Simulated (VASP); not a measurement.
Method: PBE GGA with D3 dispersion (Becke-Johnson damping), VASP's PBE PAW potentials (set 64) (plane waves; VASP).

VASP input:

### INCAR
```
SYSTEM=Ba
PREC=Accurate; ENCUT=520; LREAL=.FALSE.
LASPH=.TRUE.; ICHARG=11
EDIFF=1E-7; NELM=100; ALGO=Normal
LMAXMIX=4
ISMEAR=0; SIGMA=0.05
GGA=PE; IVDW=12
LWAVE=.FALSE.; LCHARG=.FALSE.; LORBIT=11
```

POSCAR:
```
Ba
4.9406730
 -0.4999999747   0.4999999747   0.4999999747
  0.4999999747  -0.4999999747   0.4999999747
  0.4999999747   0.4999999747  -0.4999999747
Ba
1
Cart
  0.0000000000   0.0000000000   0.0000000000
```

### KPOINTS
```
k-points along high-symmetry lines
15
Line-mode
Reciprocal
  0.000000   0.000000   0.000000 ! GAMMA
  0.500000  -0.500000   0.500000 ! H

  0.500000  -0.500000   0.500000 ! H
  0.000000  -0.000000   0.500000 ! N

  0.000000  -0.000000   0.500000 ! N
  0.000000   0.000000   0.000000 ! GAMMA

  0.000000   0.000000   0.000000 ! GAMMA
  0.250000   0.250000   0.250000 ! P

  0.250000   0.250000   0.250000 ! P
  0.500000  -0.500000   0.500000 ! H

  0.250000   0.250000   0.250000 ! P
  0.000000  -0.000000   0.500000 ! N
```

POTCAR, in this order: Ba_sv (PBE.64 set). Program: vasp_std. Read from the step before: CHGCAR.

The resulting files:

File OSZICAR:
```
       N       E                     dE             d eps       ncg     rms          rms(c)
DAV:   1     0.581791336864E+02    0.58179E+02   -0.43039E+03  1620   0.911E+02
DAV:   2    -0.112264566570E+00   -0.58291E+02   -0.57305E+02  1976   0.151E+02
DAV:   3    -0.229054704505E+01   -0.21783E+01   -0.21680E+01  2120   0.348E+01
DAV:   4    -0.233595710458E+01   -0.45410E-01   -0.45255E-01  2503   0.415E+00
DAV:   5    -0.233642614797E+01   -0.46904E-03   -0.46888E-03  2256   0.265E-01
DAV:   6    -0.233642774651E+01   -0.15985E-05   -0.15987E-05  2453   0.142E-02
DAV:   7    -0.233642775511E+01   -0.86056E-08   -0.85652E-08  2277   0.747E-04
   1 F= -.25441530E+01 E0= -.25437690E+01  d E =-.767987E-03
```

**OUTCAR**
```
 val. band max:        1.8151054644   @ k =   0.1607   0.1607   0.3393

 cond. band min:       1.8812013488   @ k =   0.3214   0.0357   0.3214



 k-point     1 :       0.0000    0.0000    0.0000
  band No.  band energies     occupation
      1     -27.0181      2.00000
      2     -11.9408      2.00000
      3     -11.9408      2.00000
      4     -11.9408      2.00000
      5      -0.9774      2.00000
      6       3.6727      0.00000
      7       3.6727      0.00000
      8       3.6727      0.00000
      9       5.1348      0.00000

 k-point     2 :       0.0357   -0.0357    0.0357
  band No.  band energies     occupation
      1     -27.0168      2.00000
      2     -11.9509      2.00000
      3     -11.9452      2.00000
      4     -11.9452      2.00000
      5      -0.9263      2.00000
      6       3.6557      0.00000
      7       3.6557      0.00000
      8       3.6977      0.00000
      9       5.0212      0.00000

 k-point     3 :       0.0714   -0.0714    0.0714
  band No.  band energies     occupation
      1     -27.0130      2.00000
      2     -11.9798      2.00000
      3     -11.9581      2.00000
      4     -11.9581      2.00000
      5      -0.7764      2.00000
      6       3.6132      0.00000
      7       3.6132      0.00000
      8       3.7725      0.00000
      9       4.6886      0.00000

 k-point     4 :       0.1071   -0.1071    0.1071
  band No.  band energies     occupation
      1     -27.0069      2.00000
      2     -12.0233      2.00000
      3     -11.9790      2.00000
      4     -11.9790      2.00000
      5      -0.5366      2.00000
      6       3.5655      0.00000
      7       3.5655      0.00000
      8       3.8962      0.00000
      9       4.2644      0.00000

 k-point     5 :       0.1429   -0.1429    0.1429
  band No.  band energies     occupation
      1     -26.9989      2.00000
      2     -12.0757      2.00000
      3     -12.0071      2.00000
      4     -12.0071      2.00000
...
```

The density is held fixed in this step, so its total energy and stress have no physical meaning. Unless said otherwise, spin-orbit coupling is left out, though it shifts the bands of the heavy elements here.

The compound is Ba in the bcc structure. It was relaxed first. It is a metal: the band maximum and minimum printed in OUTCAR are only the nearest levels below and above the Fermi level among the k-points of the path, and the space between them is no band gap.
